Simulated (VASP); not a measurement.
# AgH8O4F in VASP: further runs, part 2 of 2

VASP 6.6.1. Earlier steps stand in the parts before.

## Step 5: Molecular dynamics, LDA

File INCAR:

```
ALGO = Normal ; EDIFF = 1E-5
ENCUT = 440 ; GGA_COMPAT = False
IBRION = 0 ; ISIF = 2
ISMEAR = -1 ; ISYM = 0
LANGEVIN_GAMMA = 20 20 20 20 ; LASPH = True
LCHARG = False ; LREAL = False
LWAVE = False ; MAXMIX = 40
MDALGO = 3 ; NBANDS = 38
NELM = 120 ; NELMIN = 4
NSW = 40 ; POTIM = 0.5
PREC = Normal ; RANDOM_SEED = 629457 0 0
SIGMA = 0.02 ; TEBEG = 400.0
TEEND = 400.0
```

File KPOINTS:

```
k-points
0
Gamma
  1 1 1
```

File POSCAR:

```
AgH8O4F
1.0
    5.9739610000      0.0000000000      0.0000000000
    0.0000000000      5.9739610000      0.0000000000
    0.0000000000      0.0000000000      5.9739610000
O H Ag F
4 8 1 1
Direct
    1.0283655800      0.5553867400      0.6365090900
    0.4012524100      0.8970467600      0.5453801900
    0.5746438400      0.4525964300      0.4432950700
    0.5437870000      0.2499979000      1.0527479700
    1.0055431400      0.4295956700      0.7478375000
    0.8999334700      0.5281042200      0.5340322900
    0.4168860000      0.9592298600      0.3946842300
    0.4373207500      0.7363398100      0.5248159300
    0.5046154400      0.3312424100      0.5278270300
    0.5509469400      0.3986050000      0.2849815900
    0.4802700300      0.3352766800      0.9282561800
    0.7078671900      0.2377290300      1.0094869900
    0.0820420500      0.9290948600     -0.1961325900
    0.9554614500      0.2417232300      0.9196538300
```

Run with:

```console
$ cat potpaw_LDA.64/O/POTCAR potpaw_LDA.64/H/POTCAR potpaw_LDA.64/Ag/POTCAR potpaw_LDA.64/F/POTCAR > POTCAR
$ mpirun -np 1 vasp_gam > vasp.out
```

Run time: 92 s. Hardware: 1 thread of Intel Xeon 8481C, shared host; peak memory 0.18 GiB.

The path:
| step | potential energy change (eV) | largest force (eV/Å) | pressure (GPa) | volume (Å³) | temperature (K) |
| --- | --- | --- | --- | --- | --- |
| 1 | 0.0000 | 0.9616 | -3.22 | 213.20 | 384 |
| 2 | 0.0074 | 0.9448 | -3.37 | 213.20 | 380 |
| 3 | 0.0253 | 1.1692 | -3.60 | 213.20 | 397 |
| 4 | 0.0454 | 1.4804 | -3.85 | 213.20 | 425 |
| 5 | 0.0620 | 1.6107 | -4.11 | 213.20 | 436 |
| 6 | 0.0750 | 1.5789 | -4.33 | 213.20 | 423 |
| 7 | 0.0843 | 1.4725 | -4.48 | 213.20 | 416 |
| 8 | 0.0890 | 1.4803 | -4.57 | 213.20 | 421 |
| 9 | 0.0884 | 1.5167 | -4.55 | 213.20 | 422 |
| 10 | 0.0893 | 1.4677 | -4.41 | 213.20 | 414 |
| 11 | 0.0943 | 1.3511 | -4.18 | 213.20 | 410 |
| 12 | 0.1052 | 1.7993 | -3.90 | 213.20 | 393 |
| 13 | 0.1224 | 2.1332 | -3.59 | 213.20 | 354 |
| 14 | 0.1406 | 2.2941 | -3.32 | 213.20 | 314 |
| 15 | 0.1592 | 2.2775 | -2.98 | 213.20 | 292 |
| 16 | 0.1716 | 2.1468 | -2.68 | 213.20 | 290 |
| 17 | 0.1806 | 1.8857 | -2.43 | 213.20 | 304 |
| 18 | 0.1856 | 1.8457 | -2.27 | 213.20 | 308 |
| 19 | 0.1838 | 1.7677 | -2.28 | 213.20 | 312 |
| 20 | 0.1780 | 1.6844 | -2.35 | 213.20 | 316 |
| 21 | 0.1675 | 1.5765 | -2.57 | 213.20 | 313 |
| 22 | 0.1553 | 1.3978 | -2.93 | 213.20 | 315 |
| 23 | 0.1495 | 1.0962 | -3.42 | 213.20 | 315 |
| 24 | 0.1560 | 1.1065 | -3.89 | 213.20 | 312 |
| 25 | 0.1711 | 1.1638 | -4.26 | 213.20 | 320 |
| 26 | 0.1978 | 1.3497 | -4.51 | 213.20 | 329 |
| 27 | 0.2311 | 1.6176 | -4.67 | 213.20 | 309 |
| 28 | 0.2629 | 1.8172 | -4.72 | 213.20 | 287 |
| 29 | 0.2842 | 1.8714 | -4.70 | 213.20 | 281 |
| 30 | 0.2846 | 1.7469 | -4.59 | 213.20 | 285 |
| 31 | 0.2634 | 1.6013 | -4.38 | 213.20 | 300 |
| 32 | 0.2334 | 1.4082 | -4.16 | 213.20 | 329 |
| 33 | 0.2054 | 1.1744 | -3.83 | 213.20 | 364 |
| 34 | 0.1906 | 1.0690 | -3.46 | 213.20 | 370 |
| 35 | 0.1967 | 1.2332 | -3.09 | 213.20 | 347 |
| 36 | 0.2226 | 1.4531 | -2.70 | 213.20 | 319 |
| 37 | 0.2455 | 1.6709 | -2.48 | 213.20 | 315 |
| 38 | 0.2598 | 1.9793 | -2.28 | 213.20 | 323 |
| 39 | 0.2470 | 1.9738 | -2.26 | 213.20 | 332 |
| 40 | 0.2220 | 1.7493 | -2.41 | 213.20 | 329 |

Caveat: the k points lie up to 1.05 Å⁻¹ apart, too coarse for converged energies, forces and pressures; the cutoff is under 1.25 times the usual one of these potentials, so pressure, stress and relaxed cells hold a basis-set (Pulay) error.

## Step 6: Single point, LDA

File INCAR:

```
ALGO = Normal ; EDIFF = 1E-6
ENCUT = 520 ; GGA = CA
GGA_COMPAT = False ; ISIF = 2
ISMEAR = -1 ; LASPH = True
LCHARG = False ; LREAL = False
LWAVE = False ; NBANDS = 38
NELM = 120 ; PREC = Accurate
SIGMA = 0.02
```

KPOINTS is that of step 5.

File POSCAR:

```
AgH8O4F
1.0
    5.9739610000      0.0000000000      0.0000000000
    0.0000000000      5.9739610000      0.0000000000
    0.0000000000      0.0000000000      5.9739610000
O H Ag F
4 8 1 1
Direct
    0.9450178868      0.5849050571      0.7166267071
    0.3516594769      0.8753656075      0.4897755442
    0.5894079322      0.4302170704      0.5027150328
    0.6920199178      0.2688835766      1.1074561752
    1.0242450528      0.4349542958      0.7867644265
    0.8117729593      0.5304185950      0.6177141096
    0.3737553693      1.0016804596      0.3839161320
    0.4381347652      0.7550936472      0.4350045138
    0.4713790398      0.3704577248      0.5975264988
    0.6196056519      0.3096270632      0.3813884958
    0.6786452071      0.1495824964      1.0008769726
    0.8366643170      0.3299318492      1.0500905513
    0.0294109721      0.9271737797     -0.2335301486
    1.1605700138      0.2303664185      0.8424226405
```

Potentials or basis: VASP PAW LDA potentials, release 64 (O, H, Ag, F).

Run with:

```console
$ cat potpaw_LDA.64/O/POTCAR potpaw_LDA.64/H/POTCAR potpaw_LDA.64/Ag/POTCAR potpaw_LDA.64/F/POTCAR > POTCAR
$ mpirun -np 1 vasp_gam > vasp.out
```

Run time: 13 s. Hardware: 1 thread of Intel Xeon 8481C, shared host; peak memory 0.24 GiB.

The run converged. Its results:

```yaml
Free_energy: -68.5378 eV
Pressure: -2.6 GPa
Largest_force: 2.665 eV/Å
```

Forces on the atoms (eV/Å):
```
O   -0.127 -1.438  0.318
O   -0.957  2.483  0.143
O    0.423 -0.851 -1.062
O    1.146  0.655  0.015
H   -0.244  1.526 -1.025
H    0.627  0.311  0.858
H   -0.197 -0.693  0.461
H    1.144 -1.895 -0.586
H   -0.311 -0.065  0.522
H   -0.015  1.395  0.468
H   -0.641 -1.162 -0.536
H   -0.418  0.217  0.650
Ag   0.103 -1.127 -0.195
F   -0.533  0.642 -0.031
```

Stress tensor (GPa, compression positive):
```
-2.26  0.14 -0.17
 0.14 -3.76  1.05
-0.17  1.05 -1.91
```

Levels at points of the mesh, in eV from the Fermi level:
```tsv
k point	band 23	band 24	band 25	band 26	band 27	band 28
(0.00, 0.00, 0.00)	-1.52	-0.77	-0.52	2.23	5.36	5.87
```

Caveat: the k points lie up to 1.05 Å⁻¹ apart, too coarse for converged energies, forces and pressures; the atoms stand as in a frame of molecular dynamics.

## Step 7: Overview

| task | cell | cutoff (eV) | pressure (GPa) | largest force (eV/Å) |
| --- | --- | --- | --- | --- |
| molecular dynamics | as given, atomic positions A | 440 | - | - |
| single point | as given, atomic positions B | 520 | -1.4 | 3.17 |
| single point | as given, atomic positions C | 520 | -1.4 | 2.20 |
| molecular dynamics | as given, atomic positions D | 440 | - | - |
| single point | as given, atomic positions E | 520 | -2.6 | 2.67 |

Alike in all rows: level LDA; potentials or basis VASP PAW LDA potentials, release 64 (O, H, Ag, F); no spin polarisation; k mesh 1 × 1 × 1; smearing fermi-dirac 0.02 eV.

Caveats: all runs use coarse meshes; the cutoff is under 1.25 times the usual one of these potentials, so pressure, stress and relaxed cells hold a basis-set (Pulay) error (at least some runs); the atoms stand as in a frame of molecular dynamics (at least some runs).

Absolute energies hang on the potentials; compare differences alone.
